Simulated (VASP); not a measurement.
# TiPbS3 (Amm2) in VASP: notebook

Runs on TiPbS3. Level: PBEsol. Tasks: single point, relaxation of cell and atoms.

Program: VASP 6.6.1. These are calculated values, not measurements. Logs are shortened: lines on timing, memory, paths and dates and some standing lists are left out, and cuts for length are marked.

## (1) The cell of the first run

It takes space group Amm2 (No. 38, orthorhombic). Conventional cell: a = 4.697 Å, b = 6.645 Å, c = 7.036 Å, α = 90.00°, β = 90.00°, γ = 90.00°. Ti (site symmetry mm2) has 6 S at 2.25 to 2.63 Å within 3.0 Å. Pb (site symmetry mm2) has 7 S at 2.71 to 3.42 Å within 3.6 Å. Within 3.0 Å of S (site symmetry m) lie 2 Ti at 2.25 to 2.63 Å. Within 3.2 Å of S (site symmetry mm2) lie 2 Ti at 2.39 Å and 1 Pb at 2.71 Å.

## (2) Single point, PBEsol

Contents of INCAR:

```
PREC = Accurate
ENCUT = 520
EDIFF = 1E-6
ISMEAR = 0
SIGMA = 0.1
LREAL = F
LASPH = T
NELM = 80
ALGO = Normal
ISIF = 2
LWAVE = F
LCHARG = F
GGA = PS
NBANDS = 30
```

Contents of KPOINTS:

```
Automatic mesh
0
Gamma
  6 6 6
```

Contents of POSCAR:

```
TiPbS3
1.0
    4.6970153063      0.0000000000      0.0000000000
    0.0000000000      3.3226310000      3.5180852167
    0.0000000000     -3.3226310000      3.5180852167
Ti Pb S
1 1 3
Direct
    0.5000000000      0.5000797858      0.5000797858
    0.0000000000     -0.0516952440     -0.0516952440
    0.5000000000      0.5591355841      0.0364102799
    0.5000000000      0.0364102799      0.5591355841
    0.0000000000      0.5630695942      0.5630695942
```

Potentials or basis: VASP PAW PBE potentials, release 64 (Ti_sv, Pb_d, S).

The run is started by

```bash
cat potpaw_PBE.64/Ti_sv/POTCAR potpaw_PBE.64/Pb_d/POTCAR potpaw_PBE.64/S/POTCAR > POTCAR
mpirun -np 1 vasp_std > vasp.out
```

OUTCAR:

```text
PREC = Accurate
   ENCUT = 520
   EDIFF = 1E-6
   ISMEAR = 0
   LREAL = F
   LASPH = T
   NELM = 80
   ISIF = 2
   GGA = PS

 ion  position               nearest neighbor table
   1  0.500  0.500  0.500-   3 2.25   4 2.25   5 2.39   5 2.39   4 2.63   3 2.63
   2  0.000  0.948  0.948-   5 2.71   4 3.03   3 3.03   3 3.03   4 3.03   5 3.42   5 3.42
   3  0.500  0.559  0.036-   1 2.25   1 2.63   2 3.03   2 3.03
   4  0.500  0.036  0.559-   1 2.25   1 2.63   2 3.03   2 3.03
   5  0.000  0.563  0.563-   1 2.39   1 2.39   2 2.71   2 3.42   2 3.42

  LATTYP: Found a base centered orthorhombic cell.
 ALAT       =     6.6452620000
 B/A-ratio  =     1.0588251349
 C/A-ratio  =     0.7068216883

  Lattice vectors:

 A1 = (   0.0000000000,   3.3226310000,  -3.5180852167)
 A2 = (   0.0000000000,   3.3226310000,   3.5180852167)
 A3 = (   4.6970153063,   0.0000000000,   0.0000000000)

Analysis of symmetry for initial positions (statically):
=====================================================================
 Subroutine PRICEL returns:
 Original cell was already a primitive cell.

 Routine SETGRP: Setting up the symmetry group for a
 base centered orthorhombic supercell.

 Subroutine GETGRP returns: Found  4 space group operations
 (whereof  4 operations were pure point group operations)
 out of a pool of  8 trial point group operations.

The static configuration has the point symmetry C_2v.

Analysis of symmetry for dynamics (positions and initial velocities):
=====================================================================
 Subroutine PRICEL returns:
 Original cell was already a primitive cell.

 Routine SETGRP: Setting up the symmetry group for a
 base centered orthorhombic supercell.

 Subroutine GETGRP returns: Found  4 space group operations
 (whereof  4 operations were pure point group operations)
 out of a pool of  8 trial point group operations.

The dynamic configuration has the point symmetry C_2v.

 Subroutine INISYM returns: Found  4 space group operations
 (whereof  4 operations are pure point group operations),
 and found     1 'primitive' translations

----------------------------------------------------------------------------------------

                                     Primitive cell

  volume of cell :     109.8096

  direct lattice vectors                    reciprocal lattice vectors
     4.697015306  0.000000000  0.000000000     0.212901158  0.000000000  0.000000000
     0.000000000  3.322631000  3.518085217     0.000000000  0.150483156  0.142122765
     0.000000000 -3.322631000  3.518085217     0.000000000 -0.150483156  0.142122765

  length of vectors
     4.697015306  4.839090860  4.839090860     0.212901158  0.206988069  0.206988069

  position of ions in fractional coordinates (direct lattice)
     0.500000000  0.500079786  0.500079786
     0.000000000  0.948304756  0.948304756
     0.500000000  0.559135584  0.036410280
     0.500000000  0.036410280  0.559135584
     0.000000000  0.563069594  0.563069594

  ion indices of the primitive-cell ions
   primitive index   ion index
                 1           1
                 2           2
                 3           3
                 4           4
                 5           5

----------------------------------------------------------------------------------------

 KPOINTS: Automatic mesh

Automatic generation of k-mesh.
 Grid dimensions read from file:
 generate k-points for:    6    6    6

 Generating k-lattice:

  Cartesian coordinates                     Fractional coordinates (reciprocal lattice)
     0.035483526  0.000000000  0.000000000     0.166666667  0.000000000  0.000000000
     0.000000000  0.025080526  0.023687128     0.000000000  0.166666667  0.000000000
     0.000000000 -0.025080526  0.023687128     0.000000000  0.000000000  0.166666667

  Length of vectors
     0.035483526  0.034498012  0.034498012

  Shift w.r.t. Gamma in fractional coordinates (k-lattice)
     0.000000000  0.000000000  0.000000000

 Subroutine IBZKPT returns following result:
 ===========================================

 Found     52 irreducible k-points:

 Following reciprocal coordinates:
            Coordinates               Weight
  0.000000  0.000000  0.000000      1.000000
  0.166667  0.000000  0.000000      2.000000
  0.333333  0.000000  0.000000      2.000000
  0.500000  0.000000  0.000000      1.000000
  0.000000  0.166667  0.000000      4.000000
  0.166667  0.166667  0.000000      8.000000
[... 16 lines left out ...]
  0.333333  0.333333  0.166667      8.000000
  0.500000  0.333333  0.166667      4.000000
 [... further k-points ...]
   k-points           NKPTS =     52   k-points in BZ     NKDIM =     52   number of bands    NBANDS=     30
   number of dos      NEDOS =    301   number of ions     NIONS =      5
   total plane-waves  NPLWV =  46656
   dimension x,y,z NGX =    36 NGY =   36 NGZ =   36
   dimension x,y,z NGXF=    72 NGYF=   72 NGZF=   72
   ions per type =               1   1   3
   NGX,Y,Z   is equivalent  to a cutoff of  12.74, 12.37, 12.37 a.u.
   NGXF,Y,Z  is equivalent  to a cutoff of  25.48, 24.74, 24.74 a.u.
 SYSTEM =  unknown system
   PREC   = accura    normal or accurate (medium, high low for compatibility)
   ISTART =      0    job   : 0-new  1-cont  2-samecut
   ICHARG =      2    charge: 1-file 2-atom 10-const
   ISPIN  =      1    spin polarized calculation?
   LNONCOLLINEAR =      F non collinear calculations
   LSORBIT =      F    spin-orbit coupling
   LASPH  =      T    aspherical Exc in radial PAW
   ENCUT  =  520.0 eV  38.22 Ry    6.18 a.u.   8.73  9.00  9.00*2*pi/ulx,y,z
   NELM   =     80;   NELMIN=  2; NELMDL= -5     # of ELM steps
   EDIFF  = 0.1E-05   stopping-criterion for ELM
   LREAL  =      F    real-space projection
   EDIFFG = 0.1E-04   stopping-criterion for IOM
   NSW    =      0    number of steps for IOM
   IBRION =     -1    ionic relax: 0-MD 1-quasi-New 2-CG
   NFREE  =      0    steps in history (QN), initial steepest desc. (CG)
   ISIF   =      2    stress and relaxation
   ISYM   =      2    0-nonsym 1-usesym 2-fastsym
   POTIM  = 0.5000    time-step for ionic-motion
   TEBEG  =    0.0;   TEEND  =   0.0 temperature during run
   PSTRESS=    0.0 pullay stress
   NELECT =      44.0000    total number of electrons
   NUPDOWN=      -1.0000    fix difference up-down
   EMIN   =  10.00;   EMAX   =-10.00  energy-range for DOS
   EFERMI =   0.00;   METHOD = LEGACY
   ISMEAR =     0;   SIGMA  =   0.10  broadening in eV -4-tet -1-fermi 0-gaus
   EFERMI_NEDOS =   21; number of points for ismear=-14 and -15
   IALGO  =     38    algorithm
   IMIX   =      4    mixing-type and parameters
     AMIX     =   0.40;   BMIX     =  1.00
     AMIX_MAG =   1.60;   BMIX_MAG =  1.00
  volume/ion in A,a.u.               =      21.96       148.21
  Fermi-wavevector in a.u.,A,eV,Ry     =   1.206921  2.280750 19.819045  1.456659
  Thomas-Fermi vector in A             =   2.342574
   LORBIT       =      0    0 simple, 1 ext, 2 COOP (PROOUT), +10 PAW based schemes
   GGA     = PS    functional components
   LHFCALC =     F    Hartree Fock is set to
   AEXX    =    0.0000 exact exchange contribution
   IVDW    =     0    specifies the selected vdW correction
   LEPSILON=     F    determine dielectric tensor
   LRPA    =     F    only Hartree local field effects (RPA)
 non-spin polarized calculation
 Gauss-broadening in eV      SIGMA  =   0.10
  energy-cutoff  :      520.00
  volume of cell :      109.81
 maximum number of plane-waves:      2988
 NGX is ok and might be reduce to    36
   NGX = 17   NGY = 17   NGZ = 17

 number of electron      44.0000001 magnetization

 Free energy of the ion-electron system (eV)
  ---------------------------------------------------
  ext. energy  EPLUGINS =         0.00000000
  ---------------------------------------------------
  free energy    TOTEN  =       -29.78897187 eV

  energy without entropy =      -29.78864048  energy(sigma->0) =      -29.78880618

 E-fermi :   5.6106     XC(G=0): -10.0701

 val. band max:        5.5127641707   @ k =   0.5000   0.5000   0.5000
 cond. band min:       5.6887787819   @ k =   0.0000   0.0000   0.0000
 fundamental gap:      0.1760146113
 Fermi energy:         5.6106288599

 k-point     1 :       0.0000    0.0000    0.0000
  band No.  band energies     occupation
      1     -51.9566      2.00000
      2     -28.3247      2.00000
      3     -28.3170      2.00000
      4     -28.3045      2.00000
      5     -11.3440      2.00000
      6     -11.3351      2.00000
[... 22 lines left out ...]
     29       9.2174      0.00000
     30       9.9819      0.00000

 k-point     2 :       0.1667    0.0000    0.0000
  band No.  band energies     occupation
      1     -51.9566      2.00000
      2     -28.3263      2.00000
      3     -28.3169      2.00000
      4     -28.3044      2.00000
      5     -11.3409      2.00000
      6     -11.3330      2.00000
[... 22 lines left out ...]
     29       8.8008      0.00000
     30       9.8534      0.00000

 k-point     3 :       0.3333    0.0000    0.0000
  band No.  band energies     occupation
      1     -51.9565      2.00000
      2     -28.3295      2.00000
      3     -28.3168      2.00000
      4     -28.3044      2.00000
      5     -11.3424      2.00000
      6     -11.3385      2.00000
[... 22 lines left out ...]
     29       8.9364      0.00000
     30       9.3505      0.00000

 k-point     4 :       0.5000    0.0000    0.0000
  band No.  band energies     occupation
      1     -51.9565      2.00000
      2     -28.3311      2.00000
      3     -28.3167      2.00000
      4     -28.3043      2.00000
      5     -11.3468      2.00000
      6     -11.3379      2.00000
[... 616 lines left out ...]
     29       9.2694      0.00000
     30       9.6132      0.00000

 k-point    23 :       0.3333    0.3333    0.1667
  band No.  band energies     occupation
      1     -51.9565      2.00000
      2     -28.3294      2.00000
      3     -28.3192      2.00000
      4     -28.3063      2.00000
      5     -11.3519      2.00000
      6     -11.3472      2.00000
[... 22 lines left out ...]
     29       9.4411      0.00000
     30       9.9502      0.00000

 k-point    24 :       0.5000    0.3333    0.1667
  band No.  band energies     occupation
      1     -51.9564      2.00000
      2     -28.3310      2.00000
      3     -28.3191      2.00000
      4     -28.3063      2.00000
      5     -11.3528      2.00000
      6     -11.3512      2.00000
[... 22 lines left out ...]
     29       9.5821      0.00000
     30       9.8938      0.00000

 [... further k-points ...]
[... 5 lines left out ...]
  --------------------------------------------------------------------------------------
  -------------------------------------------------------------------------------------
  Total       -0.1005083     -0.0733886     -0.0065297      0.0000000      0.0000000      0.0000000
  in kB       -1.4664658     -1.0707768     -0.0952710      0.0000000      0.0000000      0.0000000
  external PRESSURE =      -0.8775045 kB  Pullay stress =       0.0000000 kB

 VOLUME and BASIS-vectors are now :
 -----------------------------------------------------------------------------
  energy-cutoff  :      520.00
  volume of cell :      109.81
      direct lattice vectors                 reciprocal lattice vectors
     4.697015306  0.000000000  0.000000000     0.212901158  0.000000000  0.000000000
     0.000000000  3.322631000  3.518085217     0.000000000  0.150483156  0.142122765
     0.000000000 -3.322631000  3.518085217     0.000000000 -0.150483156  0.142122765

 POSITION                                       TOTAL-FORCE (eV/Angst)
 -----------------------------------------------------------------------------------
      2.34851      0.00000      3.51865         0.000000      0.000000     -0.020163
      0.00000      0.00000      6.67243         0.000000      0.000000     -0.014250
      2.34851      1.73682      2.09518         0.000000     -0.003928      0.011381
      2.34851     -1.73682      2.09518         0.000000      0.003928      0.011381
      0.00000      0.00000      3.96185         0.000000      0.000000      0.011651
 -----------------------------------------------------------------------------------
    total drift:                                0.000000      0.000000     -0.000814

  FREE ENERGIE OF THE ION-ELECTRON SYSTEM (eV)
  ---------------------------------------------------
  free  energy   TOTEN  =       -29.7889718732 eV

  energy  without entropy=      -29.7886404816  energy(sigma->0) =      -29.78880618
```

It took 97 s on 1 thread of Intel Xeon Platinum 8488C (Sapphire Rapids), shared host; peak memory 0.31 GiB.

What came out:

- Free energy: -29.7890 eV
- Pressure: -0.1 GPa
- Largest force: 0.020 eV/Å
- Band gap on the k mesh: 0.18 eV, indirect (least direct gap 1.00 eV)

Forces on the atoms (eV/Å):
```
Ti   0.000  0.000 -0.020
Pb   0.000  0.000 -0.014
S    0.000 -0.004  0.011
S    0.000  0.004  0.011
S    0.000  0.000  0.012
```

Levels at points of the mesh, in eV from the valence-band top:
| k point | band 20 | band 21 | band 22 | band 23 | band 24 | band 25 |
| --- | --- | --- | --- | --- | --- | --- |
| (0.00, 0.00, 0.00) | -1.55 | -1.38 | -0.93 | 0.18 | 0.77 | 0.78 |
| (0.50, 0.00, 0.00) | -1.95 | -1.09 | -1.03 | 0.78 | 1.05 | 1.61 |
| (0.00, 0.50, 0.00) | -1.55 | -1.20 | -1.16 | 0.51 | 1.22 | 1.49 |
| (0.50, 0.50, 0.00) | -2.30 | -2.19 | -0.17 | 0.82 | 1.62 | 1.70 |
| (0.00, 0.50, 0.50) | -2.40 | -2.22 | -0.20 | 1.04 | 1.62 | 1.64 |
| (0.50, 0.50, 0.50) | -0.25 | -0.03 | 0.00 | 1.07 | 1.14 | 1.30 |

Caveat: the PAW data sets were made with another functional, which shifts forces and pressure a little; spin-orbit coupling is left out, which moves the levels of the heavy elements.

## (3) Relaxation of cell and atoms, PBEsol

This run uses another cell than the first one, of 15.99 Å³/atom, 0.728 times its volume.

Contents of INCAR:

```
SYSTEM = TiPbS3
PREC = Accurate ; ENCUT = 600
EDIFF = 1E-6 ; ISMEAR = 0
SIGMA = 0.1 ; LREAL = .FALSE.
LASPH = .TRUE. ; NELM = 100
ALGO = Normal ; ISIF = 3
LWAVE = .FALSE. ; LCHARG = .FALSE.
GGA = PS ; IBRION = 2
NSW = 100 ; EDIFFG = -0.05
```

Contents of KPOINTS:

```
regular mesh
0
G
  6 6 6
  0 0 0
```

Contents of POSCAR:

```
TiPbS3
1.0
    4.2853100000      0.0000000000      0.0000000000
    0.0000000000      3.0527900000      3.0564200000
    0.0000000000     -3.0527900000      3.0564200000
Ti Pb S
1 1 3
Direct
    0.5000000000      0.5310000000      0.5310000000
    0.0000000000      0.0000000000      0.0000000000
    0.5000000000      0.5180000000      0.0380000000
    0.5000000000      0.0380000000      0.5180000000
    0.0000000000      0.5200000000      0.5200000000
```

Potentials or basis: VASP PAW PBE potentials, release 64 (Ti_sv, Pb_d, S).

The run is started by

```bash
cat potpaw_PBE.64/Ti_sv/POTCAR potpaw_PBE.64/Pb_d/POTCAR potpaw_PBE.64/S/POTCAR > POTCAR
mpirun -np 1 vasp_std > vasp.out
```

Run time: 42 min. Hardware: 1 thread of Intel Xeon Platinum 8488C (Sapphire Rapids), shared host; peak memory 0.31 GiB.

Results (log left out):

```
Free energy                            : -29.7770 eV
Relaxed volume                         : 21.94 Å³/atom
Relaxed cell                           : a = 4.697 Å, b = 4.836 Å, c = 4.836 Å, α = 86.99°, β = 90.00°, γ = 90.00°
Space group after relaxing (to 0.05 Å) : Amm2 (No. 38)
Energy gained by relaxing              : 527.6 meV/atom
Ionic steps                            : 42
Pressure after relaxing                : -0.1 GPa
Largest force after relaxing           : 0.048 eV/Å
Band gap on the k mesh                 : 0.15 eV, indirect (least direct gap 0.99 eV)
```

Forces in eV/Å, atoms in the order of the input:
```
Ti   0.000  0.000 -0.048
Pb   0.000  0.000 -0.018
S    0.000 -0.004  0.028
S    0.000  0.004  0.028
S    0.000  0.000  0.010
```

Stress tensor (GPa, compression positive):
```
-0.12  0.00  0.00
 0.00 -0.24  0.00
 0.00  0.00  0.04
```

Step by step:
| step | energy change (eV) | largest force (eV/Å) | pressure (GPa) | volume (Å³) |
| --- | --- | --- | --- | --- |
| 1 | 0.0000 | 1.6133 | 39.01 | 79.97 |
| 3 | -2.3841 | 0.2402 | -0.62 | 104.82 |
| 5 | -2.3855 | 0.2305 | 0.24 | 103.74 |
| 7 | -2.4045 | 0.3209 | 0.16 | 103.96 |
| 9 | -2.4990 | 0.2872 | 0.79 | 104.89 |
| 11 | -2.5013 | 0.2524 | 0.87 | 104.96 |
| 13 | -2.5050 | 0.1901 | 1.17 | 105.11 |
| 15 | -2.5139 | 0.2012 | 1.06 | 105.57 |
| 17 | -2.5208 | 0.6273 | 0.82 | 107.68 |
| 19 | -2.5378 | 0.3670 | 0.58 | 107.22 |
| 21 | -2.5895 | 0.2445 | -1.57 | 110.70 |
| 23 | -2.6148 | 0.1671 | 0.25 | 108.66 |
| 25 | -2.6169 | 0.1602 | 0.34 | 108.71 |
| 27 | -2.6202 | 0.2502 | -0.16 | 110.49 |
| 29 | -2.6259 | 0.1572 | 0.01 | 110.03 |
| 31 | -2.6287 | 0.0967 | -0.01 | 110.47 |
| 33 | -2.6315 | 0.1156 | -0.23 | 110.46 |
| 35 | -2.6338 | 0.0971 | 0.08 | 109.93 |
| 37 | -2.6353 | 0.1047 | 0.52 | 109.14 |
| 39 | -2.6371 | 0.0639 | 0.17 | 109.24 |
| 41 | -2.6377 | 0.0309 | 0.13 | 109.38 |
| 42 | -2.6379 | 0.0479 | -0.11 | 109.69 |

Final structure:
```
Ti Pb S
1.0
     4.69732    0.00000    0.00000
     0.00000    3.32834    3.50802
     0.00000   -3.32834    3.50802
Ti Pb S
1 1 3
Direct
  0.50000 0.50072 0.50072
  0.00000 0.94884 0.94884
  0.50000 0.55856 0.03626
  0.50000 0.03626 0.55856
  0.00000 0.56263 0.56263
```

Levels at points of the mesh, in eV from the valence-band top:
| k point | band 19 | band 20 | band 21 | band 22 | band 23 | band 24 | band 25 | band 26 |
| --- | --- | --- | --- | --- | --- | --- | --- | --- |
| (0.00, 0.00, 0.00) | -1.60 | -1.53 | -1.39 | -0.94 | 0.15 | 0.74 | 0.75 | 1.72 |
| (0.50, 0.00, 0.00) | -2.37 | -1.92 | -1.09 | -1.04 | 0.75 | 1.05 | 1.60 | 1.83 |
| (0.00, 0.50, 0.00) | -2.27 | -1.54 | -1.20 | -1.16 | 0.49 | 1.20 | 1.48 | 1.55 |
| (0.50, 0.50, 0.00) | -2.89 | -2.32 | -2.21 | -0.17 | 0.82 | 1.61 | 1.70 | 1.83 |
| (0.00, 0.50, 0.50) | -2.71 | -2.40 | -2.23 | -0.20 | 1.03 | 1.62 | 1.65 | 2.21 |
| (0.50, 0.50, 0.50) | -3.45 | -0.24 | -0.03 | 0.00 | 1.07 | 1.14 | 1.29 | 4.25 |

Caveat: the volume moved by over 15 % at a fixed basis, so the end points are rough; the PAW data sets were made with another functional, which shifts forces and pressure a little; spin-orbit coupling is left out, which moves the levels of the heavy elements; the relaxation stopped at a loose force limit of 0.05 eV/Å, so its end isn't a converged minimum. A k mesh can miss the band edges.
